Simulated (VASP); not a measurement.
All values below come from PBE GGA, VASP's PBE PAW potentials (set 64) (plane waves; VASP).

A VASP calculation is set up with these files.

### INCAR
```
SYSTEM = Mg
PREC = Accurate
ENCUT = 300
EDIFF = 1E-6
NELM = 100
ALGO = Normal
LREAL = .FALSE.
LASPH = .TRUE.
ISMEAR = 0
SIGMA = 0.272
GGA = PE
LWAVE = .FALSE.
LCHARG = .FALSE.
ISIF = 2
```

**POSCAR**
```
Mg
1.0
  3.1720200000   0.0000000000   0.0000000000
 -1.5860100000   2.7470500000   0.0000000000
  0.0000000000   0.0000000000   5.1412000000
Mg
2
Cart
  0.0264498888   1.8156489623   1.3362441508
  1.5595601112   0.9314010378   3.8049558492
```

KPOINTS:
```
Automatic mesh
0
Gamma
10 10 5
0 0 0
```

POTCAR, in this order: Mg (PBE.64 set). Program: vasp_std.

Output of the run:

### OUTCAR
```
 ion  position               nearest neighbor table
   1  0.339  0.661  0.260-   2 3.04   2 3.09   2 3.09   2 3.21   2 3.26   2 3.26
   2  0.661  0.339  0.740-   1 3.04   1 3.09   1 3.09   1 3.21   1 3.26   1 3.26
  LATTYP: Found a hexagonal cell.
 ALAT       =     3.1720200000
 C/A-ratio  =     1.6207968424
 Subroutine PRICEL returns:
 Original cell was already a primitive cell.
 Subroutine GETGRP returns: Found  2 space group operations
The static configuration has the point symmetry S_2 .
The dynamic configuration has the point symmetry S_2 .
 Subroutine INISYM returns: Found  2 space group operations
 Subroutine IBZKPT returns following result:
 Found    252 irreducible k-points:

 Following reciprocal coordinates:
            Coordinates               Weight
  0.000000  0.000000  0.000000      1.000000
  0.100000 -0.000000  0.000000      2.000000
  0.000000  0.100000  0.000000      2.000000
 -0.100000  0.100000  0.000000      2.000000
  0.200000 -0.000000  0.000000      2.000000
  0.000000  0.200000  0.000000      2.000000
 -0.200000  0.200000  0.000000      2.000000
  0.300000  0.000000  0.000000      2.000000
...
```

OSZICAR:
```
       N       E                     dE             d eps       ncg     rms          rms(c)
DAV:   1    -0.101555553747E+01   -0.10156E+01   -0.99324E+02  3036   0.306E+02
DAV:   2    -0.300493053892E+01   -0.19894E+01   -0.19031E+01  3984   0.226E+01
DAV:   3    -0.301969336072E+01   -0.14763E-01   -0.13447E-01  4062   0.247E+00
DAV:   4    -0.301974930032E+01   -0.55940E-04   -0.55887E-04  4236   0.114E-01
DAV:   5    -0.301974948415E+01   -0.18383E-06   -0.18408E-06  4062   0.541E-03    0.961E-01
DAV:   6    -0.301131212220E+01    0.84374E-02   -0.77051E-03  3762   0.366E-01    0.610E-01
DAV:   7    -0.300401601461E+01    0.72961E-02   -0.73237E-03  3960   0.498E-01    0.641E-02
DAV:   8    -0.300370697161E+01    0.30904E-03   -0.13413E-03  3612   0.184E-01    0.127E-02
DAV:   9    -0.300370843100E+01   -0.14594E-05   -0.22293E-05  3936   0.407E-02    0.577E-03
DAV:  10    -0.300371053598E+01   -0.21050E-05   -0.44159E-07  2826   0.503E-03    0.304E-04
DAV:  11    -0.300371051745E+01    0.18530E-07   -0.34788E-08  1926   0.107E-03
   1 F= -.30037105E+01 E0= -.29842467E+01  d E =-.389277E-01
```

File OUTCAR:
```
------------------------ aborting loop because EDIFF is reached ----------------------------------------
  FORCE on cell =-STRESS in cart. coord.  units (eV):
  Direction    XX          YY          ZZ          XY          YZ          ZX
  --------------------------------------------------------------------------------------
  Total        0.2120965      0.1527155      0.5174081     -0.0498946     -0.0135827      0.0229797
  in kB        7.5853766      5.4616859     18.5044781     -1.7844197     -0.4857691      0.8218429
  external PRESSURE =      10.5171802 kB  Pullay stress =       0.0000000 kB
  volume of cell :       44.80
      direct lattice vectors                 reciprocal lattice vectors
     3.172020000  0.000000000  0.000000000     0.315256524  0.182013433  0.000000000
    -1.586010000  2.747050000  0.000000000     0.000000000  0.364026865  0.000000000
     0.000000000  0.000000000  5.141200000     0.000000000  0.000000000  0.194507119
 POSITION                                       TOTAL-FORCE (eV/Angst)
 -----------------------------------------------------------------------------------
      0.02645      1.81565      1.33624        -0.042880      0.025348     -0.306083
      1.55956      0.93140      3.80496         0.042880     -0.025348      0.306083
 -----------------------------------------------------------------------------------
    total drift:                               -0.000000     -0.000000     -0.000000
  FREE ENERGIE OF THE ION-ELECTRON SYSTEM (eV)
  ---------------------------------------------------
  free  energy   TOTEN  =        -3.0037105174 eV

  energy  without entropy=       -2.9647828400  energy(sigma->0) =       -2.98424668
```
(Selected blocks of OUTCAR.)

The structure comes from a computed database's Mg entry; how it stands against other phases isn't given here. The cell was not relaxed at this level, atoms are displaced from their ideal sites.
